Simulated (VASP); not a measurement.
All values below come from RPBE GGA, VASP's PBE PAW potentials (set 64) (plane waves; VASP).

A VASP calculation is set up with these files.

**KPOINTS**
```
Regular mesh
0
G
5 5 5
```

INCAR:
```
ALGO=Normal
EDIFF=1E-6
ENCUT=400
GGA=RP
ISIF=2
ISMEAR=0
LASPH=.TRUE.
LCHARG=.FALSE.
LMAXMIX=6
LREAL=.FALSE.
LWAVE=.FALSE.
NELM=100
PREC=Accurate
SIGMA=0.05
SYSTEM=HfSiO4
```

POSCAR:
```
HfSiO4
1
   -3.1974040000     3.1974040000     2.9100750000
    3.1974040000    -3.1974040000     2.9100750000
    3.1974040000     3.1974040000    -2.9100750000
Hf Si O
2 2 8
Direct
  0.0000000000   0.0000000000   0.0000000000
  0.7500000000   0.2500000000   0.5000000000
  0.2500000000   0.7500000000   0.5000000000
  0.5000000000   0.5000000000   0.0000000000
  0.1340900000   0.3192000000   0.8148900000
  0.0692000000   0.7543100000   0.6851100000
  0.5043100000   0.3192000000   0.1851100000
  0.0692000000   0.3840900000   0.3148900000
  0.6159100000   0.9308000000   0.6851100000
  0.6808000000   0.8659100000   0.1851100000
  0.2456900000   0.9308000000   0.3148900000
  0.6808000000   0.4956900000   0.8148900000
```

POTCAR, in this order: Hf_pv Si O (PBE.64 set). Program: vasp_std.

At this cut-off the stress carries a Pulay error, which pulls relaxed volumes low.

Question: What does the run give for the energy per atom (σ→0), pressure, largest force?

Answer: 
The energy per atom (σ→0) comes out as -8.555 eV/atom and the pressure is 28.32 GPa. The largest force is 0.928 eV/Å.

### OSZICAR
```
...
DAV:   9    -0.102661907582E+03    0.39736E-01   -0.24763E-01  1806   0.233E+00    0.184E+00
DAV:  10    -0.102662946313E+03   -0.10387E-02   -0.89087E-03  2003   0.566E-01    0.386E-01
DAV:  11    -0.102663268706E+03   -0.32239E-03   -0.63507E-04  1968   0.133E-01    0.131E-01
DAV:  12    -0.102663430152E+03   -0.16145E-03   -0.15020E-04  2027   0.649E-02    0.155E-01
DAV:  13    -0.102663506755E+03   -0.76603E-04   -0.10252E-04  1824   0.559E-02    0.238E-02
DAV:  14    -0.102663508500E+03   -0.17448E-05   -0.23007E-06  1723   0.826E-03    0.277E-02
DAV:  15    -0.102663508768E+03   -0.26833E-06   -0.27301E-06  1464   0.853E-03
   1 F= -.10266351E+03 E0= -.10266351E+03  d E =-.238301E-17
```

The structure comes from a computed database's HfSiO4 entry; how it stands against other phases isn't given here. The cell was scaled to well below its equilibrium volume and not relaxed, so the high pressure comes mainly from this compression, not from the functional. The run is one of a series of settings (GGA = RP against the base run), some of them coarse on purpose.
